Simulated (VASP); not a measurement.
VASP runs on BaTe (rock salt) share one base input (PBE GGA, plane waves, VASP's PBE PAW potentials (set 64)) and change the settings named in each case.

KPOINTS:
```
kpoints
0
G
 6 6 6
0 0 0
```

INCAR:
```
SYSTEM = BaTe
PREC = Accurate
ENCUT = 400
EDIFF = 1E-6
NELM = 100
ALGO = Normal
LREAL = .FALSE.
LASPH = .TRUE.
ISMEAR = 0
SIGMA = 0.05
GGA = PE
LMAXMIX = 4
LWAVE = .FALSE.
LCHARG = .FALSE.
ISIF = 2
```

POSCAR:
```
BaTe
1
    0.0000000000     3.5700000000     3.5700000000
    3.5700000000     0.0000000000     3.5700000000
    3.5700000000     3.5700000000     0.0000000000
Ba Te
1 1
Direct
  0.0000000000   0.0000000000   0.0000000000
  0.5000000000   0.5000000000   0.5000000000
```

POTCAR, in this order: Ba_sv Te (PBE.64 set). Program: vasp_std.

```csv
change,E (eV/atom),−TS (eV)
base run,-4.3126,0.0000
ISMEAR = -1,-4.3126,0.0000
"ISMEAR = 2, SIGMA = 0.2",-4.3126,-0.0002
"ISMEAR = 1, SIGMA = 0.2",-4.3127,0.0018
"ISMEAR = 2, SIGMA = 0.3",-4.3127,0.0007
"ISMEAR = -1, SIGMA = 0.1",-4.3126,0.0000
"ISMEAR = 1, SIGMA = 0.02",-4.3126,0.0000
"ISMEAR = -5, SIGMA removed",-4.3126,0.0000
"ISMEAR = -4, SIGMA removed",-4.3126,0.0000
```

The compound is BaTe in the rock salt structure. The cell was not relaxed at this level.
